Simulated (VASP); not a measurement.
# CdSiN2 (alpha-NaFeO2 type (invented)) (R-3m) in VASP: notebook

CdSiN2 (alpha-NaFeO2 type (invented)) is run at these levels: PBE; tasks: single point, relaxation of the atoms.

Everything below comes from runs of VASP 6.6.1. Logs are shortened: lines on timing, memory, paths and dates and some standing lists are left out, and cuts for length are marked.

### 1 The cell of the first run

The structure is trigonal, space group R-3m (No. 166). Conventional cell: a = 2.923 Å, b = 2.923 Å, c = 16.657 Å, α = 90.00°, β = 90.00°, γ = 120.00°. Within 3.3 Å of Cd (site symmetry -3m) lie 6 N at 2.47 Å and 6 Cd at 2.92 Å and 6 Si at 3.25 Å. Within 2.6 Å of Si (site symmetry -3m) lie 6 N at 1.95 Å. N (site symmetry 3m) has 3 Si at 1.95 Å and 3 Cd at 2.47 Å and 3 N at 2.58 Å within 2.6 Å.

### 2 Single point, PBE

INCAR

```
PREC = Accurate
ENCUT = 520
EDIFF = 1E-6
ISMEAR = 0
SIGMA = 0.05
LREAL = F
LASPH = T
NELM = 100
ALGO = Normal
ISIF = 2
LWAVE = F
LCHARG = F
GGA = PE
NBANDS = 21
```

KPOINTS

```
Automatic mesh
0
Gamma
  9 9 9
```

POSCAR

```
CdSiN2
1.0
    1.4616962360      0.8439107160      5.5521667460
   -1.4616962360      0.8439107160      5.5521667460
    0.0000000000     -1.6878214300      5.5521667460
Cd Si N
1 1 2
Direct
    0.0000000000      0.0000000000      0.0000000000
    0.5000000000      0.5000000000      0.5000000000
    0.2253288500      0.2253288500      0.2253288500
    0.7746711500      0.7746711500      0.7746711500
```

Potentials or basis: VASP PAW PBE potentials, release 64 (Cd, Si, N).

Started as:

```console
cat potpaw_PBE.64/Cd/POTCAR potpaw_PBE.64/Si/POTCAR potpaw_PBE.64/N/POTCAR > POTCAR
mpirun -np 1 vasp_std > vasp.out
```

OUTCAR:

```text
PREC = Accurate
   ENCUT = 520
   EDIFF = 1E-6
   ISMEAR = 0
   LREAL = F
   LASPH = T
   NELM = 100
   ISIF = 2
   GGA = PE

 ion  position               nearest neighbor table
   1  0.000  0.000  0.000-   4 2.47   3 2.47   4 2.47   4 2.47   3 2.47   3 2.47   2 3.25   2 3.25
                             2 3.25   2 3.25   2 3.25   2 3.25
   2  0.500  0.500  0.500-   3 1.95   4 1.95   3 1.95   3 1.95   4 1.95   4 1.95   1 3.25   1 3.25
                             1 3.25   1 3.25   1 3.25   1 3.25
   3  0.225  0.225  0.225-   2 1.95   2 1.95   2 1.95   1 2.47   1 2.47   1 2.47
   4  0.775  0.775  0.775-   2 1.95   2 1.95   2 1.95   1 2.47   1 2.47   1 2.47

  LATTYP: Found a trigonal (rhomboedric) cell.
 ALAT       =     5.8030420262
 COS(alpha) =     0.8731084152

  Lattice vectors:

 A1 = (   1.4616962360,   0.8439107160,   5.5521667460)
 A2 = (  -1.4616962360,   0.8439107160,   5.5521667460)
 A3 = (   0.0000000000,  -1.6878214300,   5.5521667460)

Analysis of symmetry for initial positions (statically):
=====================================================================
 Subroutine PRICEL returns:
 Original cell was already a primitive cell.

 Routine SETGRP: Setting up the symmetry group for a
 trigonal (rhombohedral) supercell.

 Subroutine GETGRP returns: Found 12 space group operations
 (whereof 12 operations were pure point group operations)
 out of a pool of 12 trial point group operations.

The static configuration has the point symmetry D_3d.

Analysis of symmetry for dynamics (positions and initial velocities):
=====================================================================
 Subroutine PRICEL returns:
 Original cell was already a primitive cell.

 Routine SETGRP: Setting up the symmetry group for a
 trigonal (rhombohedral) supercell.

 Subroutine GETGRP returns: Found 12 space group operations
 (whereof 12 operations were pure point group operations)
 out of a pool of 12 trial point group operations.

The dynamic configuration has the point symmetry D_3d.

 Subroutine INISYM returns: Found 12 space group operations
 (whereof 12 operations are pure point group operations),
 and found     1 'primitive' translations

----------------------------------------------------------------------------------------

                                     Primitive cell

  volume of cell :      41.0930

  direct lattice vectors                    reciprocal lattice vectors
     1.461696236  0.843910716  5.552166746     0.342068337  0.197493246  0.060036621
    -1.461696236  0.843910716  5.552166746    -0.342068337  0.197493246  0.060036621
     0.000000000 -1.687821430  5.552166746     0.000000000 -0.394986492  0.060036622

  length of vectors
     5.803042026  5.803042026  5.803042026     0.399523122  0.399523122  0.399523122

  position of ions in fractional coordinates (direct lattice)
     0.000000000  0.000000000  0.000000000
     0.500000000  0.500000000  0.500000000
     0.225328850  0.225328850  0.225328850
     0.774671150  0.774671150  0.774671150

  ion indices of the primitive-cell ions
   primitive index   ion index
                 1           1
                 2           2
                 3           3
                 4           4

----------------------------------------------------------------------------------------

 KPOINTS: Automatic mesh

Automatic generation of k-mesh.
 Grid dimensions read from file:
 generate k-points for:    9    9    9

 Generating k-lattice:

  Cartesian coordinates                     Fractional coordinates (reciprocal lattice)
     0.038007593  0.021943694  0.006670736     0.111111111  0.000000000  0.000000000
    -0.038007593  0.021943694  0.006670736     0.000000000  0.111111111  0.000000000
     0.000000000 -0.043887388  0.006670736     0.000000000  0.000000000  0.111111111

  Length of vectors
     0.044391458  0.044391458  0.044391458

  Shift w.r.t. Gamma in fractional coordinates (k-lattice)
     0.000000000  0.000000000  0.000000000

 Subroutine IBZKPT returns following result:
 ===========================================

 Found     85 irreducible k-points:

 Following reciprocal coordinates:
            Coordinates               Weight
  0.000000  0.000000  0.000000      1.000000
  0.111111 -0.000000  0.000000      6.000000
  0.222222 -0.000000  0.000000      6.000000
  0.333333 -0.000000  0.000000      6.000000
  0.444444 -0.000000  0.000000      6.000000
  0.111111  0.111111 -0.000000      6.000000
[... 16 lines left out ...]
 -0.333333  0.333333  0.000000      6.000000
  0.444444  0.444444  0.000000      6.000000
 [... further k-points ...]
   k-points           NKPTS =     85   k-points in BZ     NKDIM =     85   number of bands    NBANDS=     21
   number of dos      NEDOS =    301   number of ions     NIONS =      4
   total plane-waves  NPLWV = 110592
   dimension x,y,z NGX =    48 NGY =   48 NGZ =   48
   dimension x,y,z NGXF=    96 NGYF=   96 NGZF=   96
   ions per type =               1   1   2
   NGX,Y,Z   is equivalent  to a cutoff of  13.75, 13.75, 13.75 a.u.
   NGXF,Y,Z  is equivalent  to a cutoff of  27.50, 27.50, 27.50 a.u.
 SYSTEM =  unknown system
   PREC   = accura    normal or accurate (medium, high low for compatibility)
   ISTART =      0    job   : 0-new  1-cont  2-samecut
   ICHARG =      2    charge: 1-file 2-atom 10-const
   ISPIN  =      1    spin polarized calculation?
   LNONCOLLINEAR =      F non collinear calculations
   LSORBIT =      F    spin-orbit coupling
   LASPH  =      T    aspherical Exc in radial PAW
   ENCUT  =  520.0 eV  38.22 Ry    6.18 a.u.  10.79 10.79 10.79*2*pi/ulx,y,z
   NELM   =    100;   NELMIN=  2; NELMDL= -5     # of ELM steps
   EDIFF  = 0.1E-05   stopping-criterion for ELM
   LREAL  =      F    real-space projection
   EDIFFG = 0.1E-04   stopping-criterion for IOM
   NSW    =      0    number of steps for IOM
   IBRION =     -1    ionic relax: 0-MD 1-quasi-New 2-CG
   NFREE  =      0    steps in history (QN), initial steepest desc. (CG)
   ISIF   =      2    stress and relaxation
   ISYM   =      2    0-nonsym 1-usesym 2-fastsym
   POTIM  = 0.5000    time-step for ionic-motion
   TEBEG  =    0.0;   TEEND  =   0.0 temperature during run
   PSTRESS=    0.0 pullay stress
   NELECT =      26.0000    total number of electrons
   NUPDOWN=      -1.0000    fix difference up-down
   EMIN   =  10.00;   EMAX   =-10.00  energy-range for DOS
   EFERMI =   0.00;   METHOD = LEGACY
   ISMEAR =     0;   SIGMA  =   0.05  broadening in eV -4-tet -1-fermi 0-gaus
   EFERMI_NEDOS =   21; number of points for ismear=-14 and -15
   IALGO  =     38    algorithm
   IMIX   =      4    mixing-type and parameters
     AMIX     =   0.40;   BMIX     =  1.00
     AMIX_MAG =   1.60;   BMIX_MAG =  1.00
  volume/ion in A,a.u.               =      10.27        69.33
  Fermi-wavevector in a.u.,A,eV,Ry     =   1.405433  2.655883 26.874799  1.975242
  Thomas-Fermi vector in A             =   2.527895
   LORBIT       =      0    0 simple, 1 ext, 2 COOP (PROOUT), +10 PAW based schemes
   GGA     = PE    functional components
   LHFCALC =     F    Hartree Fock is set to
   AEXX    =    0.0000 exact exchange contribution
   IVDW    =     0    specifies the selected vdW correction
   LEPSILON=     F    determine dielectric tensor
   LRPA    =     F    only Hartree local field effects (RPA)
 non-spin polarized calculation
 Gauss-broadening in eV      SIGMA  =   0.05
  energy-cutoff  :      520.00
  volume of cell :       41.09
 maximum number of plane-waves:      1131
 NGX is ok and might be reduce to    48
   NGX = 21   NGY = 21   NGZ = 21

 number of electron      26.0000001 magnetization

 Free energy of the ion-electron system (eV)
  ---------------------------------------------------
  ext. energy  EPLUGINS =         0.00000000
  ---------------------------------------------------
  free energy    TOTEN  =       -23.16525023 eV

  energy without entropy =      -23.16525023  energy(sigma->0) =      -23.16525023

 E-fermi :   7.0541     XC(G=0): -12.3945

 val. band max:        6.8324559513   @ k =  -0.2222   0.2222   0.0000
 cond. band min:       7.7943270859   @ k =   0.0000   0.0000   0.0000
 fundamental gap:      0.9618711346
 Fermi energy:         7.0541200587

 k-point     1 :       0.0000    0.0000    0.0000
  band No.  band energies     occupation
      1     -11.0476      2.00000
      2      -7.3179      2.00000
      3      -2.6718      2.00000
      4      -1.8738      2.00000
      5      -1.8738      2.00000
      6      -1.0100      2.00000
[... 13 lines left out ...]
     20      20.0948      0.00000
     21      20.0948      0.00000

 k-point     2 :       0.1111   -0.0000    0.0000
  band No.  band energies     occupation
      1     -10.8267      2.00000
      2      -7.2219      2.00000
      3      -2.4764      2.00000
      4      -1.9236      2.00000
      5      -1.7457      2.00000
      6      -1.0932      2.00000
[... 13 lines left out ...]
     20      19.3498      0.00000
     21      20.3796      0.00000

 k-point     3 :       0.2222   -0.0000    0.0000
  band No.  band energies     occupation
      1     -10.1859      2.00000
      2      -6.9682      2.00000
      3      -2.3720      2.00000
      4      -1.7342      2.00000
      5      -1.4074      2.00000
      6      -1.3366      2.00000
[... 13 lines left out ...]
     20      18.1907      0.00000
     21      20.1076      0.00000
[... 457 lines left out ...]
 k-point    23 :      -0.3333    0.3333    0.0000
  band No.  band energies     occupation
      1      -7.0516      2.00000
      2      -7.0481      2.00000
      3      -2.3192      2.00000
      4      -1.8348      2.00000
      5      -1.7856      2.00000
      6      -1.7110      2.00000
[... 13 lines left out ...]
     20      18.9493      0.00000
     21      19.5302      0.00000

 k-point    24 :       0.4444    0.4444    0.0000
  band No.  band energies     occupation
      1      -8.0710      2.00000
      2      -6.9406      2.00000
      3      -2.8895      2.00000
      4      -1.9181      2.00000
      5      -1.6073      2.00000
      6      -1.2757      2.00000
[... 13 lines left out ...]
     20      18.9153      0.00000
     21      20.2732      0.00000

 [... further k-points ...]

------------------------ aborting loop because EDIFF is reached ----------------------------------------

  FORCE on cell =-STRESS in cart. coord.  units (eV):
  Direction    XX          YY          ZZ          XY          YZ          ZX
  --------------------------------------------------------------------------------------
  -------------------------------------------------------------------------------------
  Total        0.0609540      0.0609540      0.1320741     -0.0000000      0.0000000      0.0000000
  in kB        2.3765401      2.3765401      5.1494504     -0.0000000      0.0000000      0.0000000
  external PRESSURE =       3.3008435 kB  Pullay stress =       0.0000000 kB

 VOLUME and BASIS-vectors are now :
 -----------------------------------------------------------------------------
  energy-cutoff  :      520.00
  volume of cell :       41.09
      direct lattice vectors                 reciprocal lattice vectors
     1.461696236  0.843910716  5.552166746     0.342068337  0.197493246  0.060036621
    -1.461696236  0.843910716  5.552166746    -0.342068337  0.197493246  0.060036621
     0.000000000 -1.687821430  5.552166746     0.000000000 -0.394986492  0.060036622

 POSITION                                       TOTAL-FORCE (eV/Angst)
 -----------------------------------------------------------------------------------
      0.00000      0.00000      0.00000         0.000000     -0.000000      0.000000
      0.00000      0.00000      8.32825        -0.000000     -0.000000      0.000000
      0.00000      0.00000      3.75319         0.000000     -0.000000     -0.014668
      0.00000      0.00000     12.90331         0.000000      0.000000      0.014668
 -----------------------------------------------------------------------------------
    total drift:                                0.000000      0.000000      0.000000

  FREE ENERGIE OF THE ION-ELECTRON SYSTEM (eV)
  ---------------------------------------------------
  free  energy   TOTEN  =       -23.1652502326 eV

  energy  without entropy=      -23.1652502326  energy(sigma->0) =      -23.16525023
```

Run time: 1.9 min. Hardware: 1 thread of Intel Xeon 6975P-C (Granite Rapids), shared host; peak memory 0.35 GiB.

What came out:

```
Free energy            : -23.1653 eV
Pressure               : 0.3 GPa
Largest force          : 0.015 eV/Å
Band gap on the k mesh : 0.96 eV (least direct gap 1.63 eV)
```

Forces on the atoms (eV/Å):
```
Cd   0.000  0.000  0.000
Si   0.000  0.000  0.000
N    0.000  0.000 -0.015
N    0.000  0.000  0.015
```

Stress tensor (GPa, compression positive):
```
0.24 0.00 0.00
0.00 0.24 0.00
0.00 0.00 0.51
```

Levels at points of the mesh, in eV from the valence-band top:
| k point | band 10 | band 11 | band 12 | band 13 | band 14 | band 15 | band 16 | band 17 |
| --- | --- | --- | --- | --- | --- | --- | --- | --- |
| (0.00, 0.00, 0.00) | -1.24 | -1.24 | -0.67 | -0.67 | 0.96 | 5.51 | 6.70 | 9.27 |

A k mesh can miss the band edges.

### 3 Single point, PBE (strain hydro of +0.005, then relaxed in part)

INCAR

```
PREC = Accurate ; ENCUT = 520
EDIFF = 1E-7 ; ISMEAR = 0
SIGMA = 0.01 ; LREAL = False
LASPH = True ; NELM = 60
ALGO = Normal ; ISIF = 2
LWAVE = False ; LCHARG = False
GGA = PE ; NBANDS = 21
```

KPOINTS is that of step 2.

POSCAR

```
CdSiN2
1.0
    1.4690047172      0.8481302692      5.5799275797
   -1.4690047172      0.8481302692      5.5799275797
    0.0000000000     -1.6962605376      5.5799275798
Cd Si N
1 1 2
Direct
    0.0000000000      0.0000000000      0.0000000000
    0.5000000000      0.5000000000      0.5000000000
    0.2252051365      0.2252051365      0.2252051365
    0.7747948635      0.7747948635      0.7747948635
```

Potentials or basis: VASP PAW PBE potentials, release 64 (Cd, Si, N).

Started as:

```console
cat potpaw_PBE.64/Cd/POTCAR potpaw_PBE.64/Si/POTCAR potpaw_PBE.64/N/POTCAR > POTCAR
mpirun -np 1 vasp_std > vasp.out
```

It took 2.2 min on 1 thread of Intel Xeon 6975P-C (Granite Rapids), shared host; peak memory 0.35 GiB.

It converged, with:

```
Free energy            : -23.1614 eV
Pressure               : -2.6 GPa
Largest force          : 0.057 eV/Å
Band gap on the k mesh : 0.85 eV (least direct gap 1.51 eV)
```

Forces in eV/Å, atoms in the order of the input:
```
Cd   0.000  0.000  0.000
Si   0.000  0.000  0.000
N    0.000  0.000 -0.057
N    0.000  0.000  0.057
```

Stress tensor (GPa, compression positive):
```
-2.75  0.00  0.00
 0.00 -2.75  0.00
 0.00  0.00 -2.29
```

Levels at points of the mesh, in eV from the valence-band top:
| k point | band 11 | band 12 | band 13 | band 14 | band 15 | band 16 |
| --- | --- | --- | --- | --- | --- | --- |
| (0.00, 0.00, 0.00) | -1.22 | -0.66 | -0.66 | 0.85 | 5.43 | 6.54 |

Caveat: the cell differs from its parent crystal (strain hydro of +0.005, then relaxed in part). A k mesh can miss the band edges.

### 4 Relaxation of the atoms, PBE (strain hydro of +0.005)

INCAR

```
SYSTEM = CdSiN2
ALGO     = Normal         ! electronic algorithm
EDIFF    = 1E-7           ! SCF threshold, eV
EDIFFG   = -0.002         ! ionic threshold
ENCUT    = 520            ! plane-wave cutoff, eV
GGA      = PE             ! functional
IBRION   = 2              ! ionic algorithm
ISIF     = 2              ! what is computed and relaxed
ISMEAR   = 0              ! smearing method
LASPH    = .True.         ! aspherical terms in the spheres
LCHARG   = .False.        ! write CHGCAR
LREAL    = .False.        ! projectors in reciprocal space
LWAVE    = .False.        ! write WAVECAR
NELM     = 80             ! most SCF steps
NSW      = 50             ! ionic steps
PREC     = Accurate       ! precision mode
SIGMA    = 0.01           ! smearing width, eV
```

KPOINTS

```
k-points
0
Gamma
  9 9 9
  0 0 0
```

POSCAR

```
CdSiN2
1.0
    1.4690047172      0.8481302692      5.5799275797
   -1.4690047172      0.8481302692      5.5799275797
    0.0000000000     -1.6962605375      5.5799275798
Cd Si N
1 1 2
Direct
    0.0000000000      0.0000000000      0.0000000000
    0.5000000000      0.5000000000      0.5000000000
    0.2254537032      0.2254537032      0.2254537032
    0.7745462968      0.7745462968      0.7745462968
```

Started as:

```console
cat potpaw_PBE.64/Cd/POTCAR potpaw_PBE.64/Si/POTCAR potpaw_PBE.64/N/POTCAR > POTCAR
mpirun -np 1 vasp_std > vasp.out
```

Wall time 3 min (1 thread of Intel Xeon 6975P-C (Granite Rapids), shared host); peak memory 0.39 GiB.

The run converged. Its results:

- Free energy: -23.1615 eV
- Energy gained by relaxing: 0.2 meV/atom
- Ionic steps: 3
- Pressure after relaxing: -2.5 GPa
- Band gap on the k mesh: 0.84 eV (least direct gap 1.51 eV)

Stress tensor (GPa, compression positive):
```
-2.72  0.00  0.00
 0.00 -2.72  0.00
 0.00  0.00 -2.01
```

Step by step:
```
step  energy change (eV)  largest force (eV/Å)  pressure (GPa)
   1              0.0000                0.1442           -2.78
   2             -0.0010                0.0027           -2.47
   3             -0.0010                0.0001           -2.48
```

Final structure:
```yaml
crystal:
  lattice:
    - [1.46900, 0.84813, 5.57993]
    - [-1.46900, 0.84813, 5.57993]
    - [0.00000, -1.69626, 5.57993]
  atoms:
    - { symbol: Cd, position: [0.00000, 0.00000, 0.00000] }
    - { symbol: Si, position: [0.50000, 0.50000, 0.50000] }
    - { symbol: N, position: [0.22505, 0.22505, 0.22505] }
    - { symbol: N, position: [0.77495, 0.77495, 0.77495] }
```

Levels at points of the mesh, in eV from the valence-band top:
```
           k point  band 10  band 11  band 12  band 13  band 14  band 15  band 16  band 17
(0.00, 0.00, 0.00)    -1.23    -1.23    -0.67    -0.67     0.84     5.43     6.53     9.18
```

Caveat: the cell differs from its parent crystal (strain hydro of +0.005). A k mesh can miss the band edges.

### 5 Summary

```tsv
task	cell	smearing	gap on the mesh (eV)	pressure (GPa)	largest force (eV/Å)
single point	a = 5.803 Å, angles 29.2°, 4 atoms, atomic positions A	gaussian 0.05 eV	0.96	0.3	0.01
single point	a = 5.832 Å, angles 29.2°, 4 atoms, atomic positions B	gaussian 0.01 eV	0.85	-2.6	0.06
relaxation of the atoms	atoms relaxed from a = 5.832 Å, angles 29.2°, 4 atoms, atomic positions C	gaussian 0.01 eV	0.84	-2.5	-
```

Alike in all rows: level PBE; potentials or basis VASP PAW PBE potentials, release 64 (Cd, Si, N); no spin polarisation; k mesh 9 × 9 × 9; cutoff (eV) 520.

Total energies depend on the potentials used, so only differences within one code and one set of settings carry meaning.
